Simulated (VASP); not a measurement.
Here is the system:

```
CELL_PARAMETERS angstrom
      6.07728     0.00000     0.00000
      0.00000     4.29729     0.00000
      0.00000     0.00000    27.95949
ATOMIC_POSITIONS crystal
  Cu 0.92968 0.00000 0.66837
  Cu 0.52634 0.50000 0.61932
  Cu 0.01354 0.00000 0.53784
  Cu 0.51354 0.50000 0.46216
  Cu 0.02634 0.00000 0.38068
  Cu 0.42968 0.50000 0.33163
  I  0.26709 0.00000 0.61432
  I  0.75182 0.50000 0.69815
  I  0.26154 0.00000 0.46059
  I  0.76154 0.50000 0.53941
  I  0.25182 0.00000 0.30185
  I  0.76709 0.50000 0.38568
```

These are PBE GGA, VASP's PBE PAW potentials (set 64) (plane waves; VASP) values and carry that method's errors. Run with PREC = Normal, 400 eV cut-off, 4×5×1 Γ-centred mesh, Gaussian smearing of 0.050 eV, potentials Cu I.

Unless said otherwise, spin-orbit coupling is left out, though it shifts the bands of the heavy elements here.

### Question
Estimate the energy per atom (σ→0), band gap (on the k-mesh) with the smallest direct gap where there is one.

### Answer

band gap (on the k-mesh): 1.47 eV
smallest direct gap (on the k-mesh): 1.47 eV
energy per atom (σ→0): -2.760 eV/atom

Only differences to runs with the same potentials and settings are physical.

The cell is a thin slab with vacuum, built from CuI (zinc blende): (110) face.
